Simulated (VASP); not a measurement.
VASP runs on NaH (rock salt) share one base input (PBE GGA, plane waves, VASP's PBE PAW potentials (set 64)) and change the settings named in each case.

File KPOINTS:
```
kpoints
0
gamma
  8 8 8
0 0 0
```

POSCAR:
```
NaH
1
    0.0000000000     2.4400000000     2.4400000000
    2.4400000000     0.0000000000     2.4400000000
    2.4400000000     2.4400000000     0.0000000000
Na H
1 1
Direct
  0.0000000000   0.0000000000   0.0000000000
  0.5000000000   0.5000000000   0.5000000000
```

INCAR:
```
ALGO = Normal
EDIFF = 1E-6
ENCUT = 400
GGA = PE
ISIF = 2
ISMEAR = 0
LASPH = T
LCHARG = F
LREAL = F
LWAVE = F
NELM = 100
PREC = Accurate
SIGMA = 0.05
SYSTEM = NaH
```

POTCAR, in this order: Na_pv H (PBE.64 set). Program: vasp_std.

```json
[
 {"change": "base run", "E(σ→0) (eV/atom)": "-2.5419", "pressure (GPa)": "-1.11", "gap on the mesh (eV)": "3.71", "plane waves": "544"},
 {"change": "ENCUT = 200", "E(σ→0) (eV/atom)": "…", "pressure (GPa)": "…", "gap on the mesh (eV)": "…", "plane waves": "…"},
 {"change": "ENCUT = 250", "E(σ→0) (eV/atom)": "-2.5308", "pressure (GPa)": "-4.94", "gap on the mesh (eV)": "3.69", "plane waves": "273"},
 {"change": "ENCUT = 300", "E(σ→0) (eV/atom)": "-2.5389", "pressure (GPa)": "-1.43", "gap on the mesh (eV)": "3.70", "plane waves": "360"},
 {"change": "ENCUT = 350", "E(σ→0) (eV/atom)": "-2.5409", "pressure (GPa)": "-1.20", "gap on the mesh (eV)": "3.71", "plane waves": "445"},
 {"change": "ENCUT = 600", "E(σ→0) (eV/atom)": "-2.5432", "pressure (GPa)": "-0.64", "gap on the mesh (eV)": "3.71", "plane waves": "982"},
 {"change": "ENCUT = 700", "E(σ→0) (eV/atom)": "-2.5431", "pressure (GPa)": "-0.64", "gap on the mesh (eV)": "3.71", "plane waves": "1243"}
]
```

Q: What belongs in the gaps?

A: 
- ENCUT = 200, E(σ→0) (eV/atom): -2.3783
- ENCUT = 200, pressure (GPa): -30.91
- ENCUT = 200, gap on the mesh (eV): 3.66
- ENCUT = 200, plane waves: 200

The pressure carries a Pulay error in all rows up to ENCUT = 400, the base run included; at 600 and 700 eV it has settled at -0.64 GPa.

The compound is NaH in the rock salt structure. The cell was not relaxed at this level.
